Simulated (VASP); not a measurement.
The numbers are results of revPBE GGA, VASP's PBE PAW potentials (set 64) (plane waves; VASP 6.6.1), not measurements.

Input for VASP

File POSCAR:
```
ZrSe2
1
    1.9176754995    -3.3215116359    -0.0000000000
    1.9176754995     3.3215116359     0.0000000000
   -0.0000000000    -0.0000000000     7.6234798525
Zr Se
1 2
Direct
  0.0000000000   0.0000000000   0.0000000000
  0.3333330000   0.6666670000   0.2073657225
  0.6666670000   0.3333330000   0.7926342775
```

INCAR:
```
SYSTEM = ZrSe2
PREC = Accurate
ENCUT = 520
EDIFF = 1E-6
NELM = 100
ALGO = Normal
LREAL = .FALSE.
LASPH = .TRUE.
ISMEAR = 0
SIGMA = 0.05
GGA = RE
LMAXMIX = 4
LWAVE = .FALSE.
LCHARG = .FALSE.
IBRION = 2
ISIF = 3
NSW = 60
EDIFFG = -0.02
```

File KPOINTS:
```
kpoints
0
Gamma
  6 6 3
```

POTCAR, in this order: Zr_sv Se (PBE.64 set). Program: vasp_std.

Energy and stress use the plane-wave basis of the starting cell. Without a dispersion term in the relaxation, distances and binding between the weakly bound layers, chains or molecules are unreliable, and so is what depends on them.

Problem. Predict the energy per atom (σ→0).

Solution. 
```yaml
energy per atom (σ→0): -6.249 eV/atom
```

### OSZICAR
```
...
DAV:   2    -0.187490175670E+02    0.26999E-02   -0.11213E-02   640   0.874E-01    0.154E-01
DAV:   3    -0.187484255898E+02    0.59198E-03   -0.18147E-03   848   0.267E-01    0.531E-02
DAV:   4    -0.187483930340E+02    0.32556E-04   -0.22407E-04   984   0.874E-02    0.440E-02
DAV:   5    -0.187483829132E+02    0.10121E-04   -0.13462E-04   880   0.589E-02    0.622E-03
DAV:   6    -0.187483762975E+02    0.66157E-05   -0.91209E-06   776   0.180E-02    0.354E-03
DAV:   7    -0.187483718217E+02    0.44758E-05   -0.45546E-06   752   0.979E-03    0.117E-03
DAV:   8    -0.187483712284E+02    0.59328E-06   -0.45031E-07   528   0.451E-03
  20 F= -.18748371E+02 E0= -.18748371E+02  d E =-.513671E-03
```

The compound is ZrSe2 in the 1T layered structure. This run relaxes it. The layers drift apart, with c growing from 7.62 to 8.77 Å. The energy hardly changes with their spacing there, so the final c and volume mark where the optimiser stopped, not a well-defined equilibrium. Symmetry was kept, so distortions that lower it aren't found. The start is the result of an earlier pass.
